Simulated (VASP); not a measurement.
The cell holds one LiBr (rock salt) (110) slab, with vacuum along c, ions free to move until forces fall under 0.03 eV/Å, no reconstruction beyond this cell, dipole correction on. Ionisation potential and electron affinity count from the cell's own band edges, surface states included.

Input:

```xyz
12
Lattice="3.8922 0.0000 0.0000 0.0000 5.5044 0.0000 0.0000 0.0000 26.6888" Properties=species:S:1:pos:R:3 pbc="T T T"
Li     0.0000     0.0000     8.8426
Li     1.9461     2.7522    10.1094
Li     0.0000     0.0000    12.5457
Li     1.9461     2.7522    14.1431
Li     0.0000     0.0000    16.5794
Li     1.9461     2.7522    17.8462
Br     1.9461     0.0000    10.4344
Br     0.0000     2.7522     8.3949
Br     1.9461     0.0000    14.3520
Br     0.0000     2.7522    12.3368
Br     1.9461     0.0000    18.2939
Br     0.0000     2.7522    16.2544
```

Computed with PBE GGA, VASP's PBE PAW potentials (set 64) (plane waves; VASP). Numerical set-up: 450 eV cut-off, 5×4×1 Γ-centred mesh, Gaussian smearing of 0.050 eV, potentials Li_sv Br.

Slab and bulk use different k-meshes, so the surface energy is good to a few per cent at best.

The surface energy is 0.23 J/m² and the ionisation potential is 6.42 eV. The electron affinity is 2.04 eV and the band gap (on the k-mesh) is 4.38 eV.

The cell is a thin slab with vacuum, built from LiBr (rock salt): (110) face.
